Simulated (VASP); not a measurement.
Wanted: the native input for a VASP 6.6.1 run.

```yaml
Task: relaxation of cell and atoms
Functional: PBE
Potentials_or_basis: VASP PAW PBE potentials, release 64 (Nb_sv, B)
Cutoff: 600 eV
k_mesh: 12 × 12 × 12
Occupations: gaussian, width 0.1 eV
Spin: no spin polarisation
Dipole_correction: no
Further_INCAR_settings: ALGO = Fast; EDIFF = 1e-07; IBRION = 2; EDIFFG = -0.01; NSW = 100; ISIF = 3
```

The structure of NbB5 lies in POSCAR:

```
NbB5
1.0
    4.2240132845      0.0000000000      0.0000000000
   -2.1120066422      3.6581028103      0.0000000000
    0.0000000000      0.0000000000      2.9421685339
Nb B
1 5
Direct
    0.0000000000      0.0000000000      0.0000000000
    0.0000000000      0.5000000000      0.5000000000
    0.3333333333      0.6666666667      0.0000000000
    0.6666666667      0.3333333333      0.0000000000
    0.5000000000      0.0000000000      0.5000000000
    0.5000000000      0.5000000000      0.5000000000
```

The cell was built by a generator and needn't be a form met in nature.

The cell isn't the ideal one: species swapped into the SrCu5 type (P6/mmm, No. 191).

One way to write it, as run:

INCAR

```
SYSTEM = NbB5
PREC = Accurate ; ENCUT = 600
EDIFF = 1E-7 ; ISMEAR = 0
SIGMA = 0.1 ; LREAL = .FALSE.
LASPH = .TRUE. ; NELM = 60
ALGO = Fast ; ISIF = 3
LWAVE = .FALSE. ; LCHARG = .FALSE.
GGA = PE ; IBRION = 2
NSW = 100 ; EDIFFG = -0.01
```

KPOINTS

```
regular mesh
0
G
  12 12 12
  0 0 0
```

Potentials or basis: VASP PAW PBE potentials, release 64 (Nb_sv, B).

The run is started by

```sh
$ cat potpaw_PBE.64/Nb_sv/POTCAR potpaw_PBE.64/B/POTCAR > POTCAR
$ mpirun -np 1 vasp_std > vasp.out
```

Results of the run:

```yaml
Relaxed_volume: 7.57 Å³/atom
Relaxed_cell: a = 4.225 Å, b = 4.225 Å, c = 2.937 Å, α = 90.00°, β = 90.00°, γ = 120.00°
Space_group_after_relaxing_to_0.05_Å: P6/mmm (No. 191)
Energy_gained_by_relaxing: 0.0 meV/atom
Ionic_steps: 3
Pressure_after_relaxing: 0.1 GPa
Band_gap_on_the_k_mesh: none (metal or under the smearing width)
```

It took 3.6 min on 1 thread of Intel(R) Xeon(R) 6975P-C (Granite Rapids), on a shared host, peak memory 0.27 GiB.
